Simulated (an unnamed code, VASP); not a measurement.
# LiLaScO4: VASP beside the unnamed code

File POSCAR:

```
LiLaScO4
1.0
    3.7965210000      0.0000000000      0.0000000000
    0.0000000000      3.7965210000      0.0000000000
    0.0000000000      0.0000000000     12.1620930000
Li La Sc O
2 2 2 8
Direct
    0.0000000000      0.0000000000      0.0000000000
    0.5000000000      0.5000000000      0.0000000000
    0.0000000000      0.5000000000      0.3802000000
    0.5000000000      0.0000000000      0.6198000000
    0.0000000000      0.5000000000      0.7950000000
    0.5000000000      0.0000000000      0.2050000000
    0.0000000000      0.0000000000      0.7570000000
    0.5000000000      0.5000000000      0.7570000000
    0.5000000000      0.5000000000      0.2430000000
    0.0000000000      0.0000000000      0.2430000000
    0.0000000000      0.5000000000      0.5820000000
    0.5000000000      0.0000000000      0.4180000000
    0.0000000000      0.5000000000      0.9410000000
    0.5000000000      0.0000000000      0.0590000000
```

File INCAR.step1:

```
PREC = Accurate
ENCUT = 520
ISMEAR = -1
SIGMA = 0.0322
LREAL = False
LASPH = True
NELM = 80
NBANDS = 62
GGA = PE
ALGO = Normal
EDIFF = 1E-4
LWAVE = True
LCHARG = False
```

File INCAR.step2:

```
PREC = Accurate
ENCUT = 520
EDIFF = 1E-6
ISMEAR = -1
SIGMA = 0.0322
LREAL = False
LASPH = True
NELM = 80
ALGO = Normal
ISIF = 2
LWAVE = False
LCHARG = False
METAGGA = R2SCAN
LMIXTAU = True
NBANDS = 62
ISTART = 1
```

File KPOINTS:

```
regular mesh
0
Gamma
  9 9 3
```

Input for the unnamed code:

```yaml
crystal:
  lattice:
    - [3.796521, 0.0, 0.0]
    - [0.0, 3.796521, 0.0]
    - [0.0, 0.0, 12.162093]
  atoms:
    - { symbol: Li, position: [0.0, 0.0, 0.0] }
    - { symbol: Li, position: [0.5, 0.5, 0.0] }
    - { symbol: La, position: [0.0, 0.5, 0.3802] }
    - { symbol: La, position: [0.5, 0.0, 0.6198] }
    - { symbol: Sc, position: [0.0, 0.5, 0.795] }
    - { symbol: Sc, position: [0.5, 0.0, 0.205] }
    - { symbol: O, position: [0.0, 0.0, 0.757] }
    - { symbol: O, position: [0.5, 0.5, 0.757] }
    - { symbol: O, position: [0.5, 0.5, 0.243] }
    - { symbol: O, position: [0.0, 0.0, 0.243] }
    - { symbol: O, position: [0.0, 0.5, 0.582] }
    - { symbol: O, position: [0.5, 0.0, 0.418] }
    - { symbol: O, position: [0.0, 0.5, 0.941] }
    - { symbol: O, position: [0.5, 0.0, 0.059] }
  symmetry: { tolerance: 0.0003 }
kpoints:
  mp_grid: { grid: [9, 9, 3], shift: [0, 0, 0] }
  band_path:
    path:
      - [0.0, 0.0, 0.0]
      - [0.0, 0.5, 0.0]
      - [0.5, 0.5, 0.0]
      - [0.0, 0.0, 0.0]
      - [0.0, 0.0, 0.5]
      - [0.0, 0.5, 0.5]
      - [0.5, 0.5, 0.5]
      - [0.0, 0.0, 0.5]
      - [0.0, 0.5, 0.0]
      - [0.0, 0.5, 0.5]
      - [0.5, 0.5, 0.0]
    npoints: 6
magnetization:
  spin_polarized: false
scf:
  occupations: { method: fermi_dirac, width: 0.0322 }
  lower_state_search: "off"
  max_iter: 200
hamiltonian:
  pseudopotentials: { kind: paw }
  xc: r2scan
basis:
  ecutwfc: 500
  fft_grid_basis: typed
output:
  forces: true
  stress: true
  eigenvalues: true
  bader: true
  populations: true
  elf: true
  write_potential: true
  volumetric_format: npy
  dos:
    e_range: [-12, 8]
    de: 0.05
    projected: { site_lists: { La: [La], Li: [Li], O: [O], Sc: [Sc] } }
checkpoint:
  read: saved_state
```

The cell was built by a generator and needn't be a form met in nature.

Alike in both runs: task single point; functional r2SCAN; k mesh 9 × 9 × 3; occupations fermi-dirac, width 0.0322 eV; no spin polarisation.

```csv
,VASP,unnamed code
version,VASP 6.6.1,unnamed code
potentials or method,"VASP PAW PBE potentials, release 64 (Li_sv, La, Sc_sv, O)",PAW plane waves
plane-wave cutoff (eV),520,500
valence electrons in the cell,98,98
```

|  | VASP | unnamed code | unnamed code less VASP |
| --- | --- | --- | --- |
| rms of the force components (eV/Å) | 1.272 | 1.203 | -0.0689 |

Atom by atom the forces differ by 0.072 eV/Å (rms over components). With one functional, cell and mesh, what is left measures potentials, basis and numerics.

Caveats: the PAW data sets were made with another functional, which shifts forces and pressure a little (VASP). Spin-orbit coupling is left out, which matters for the levels of La.
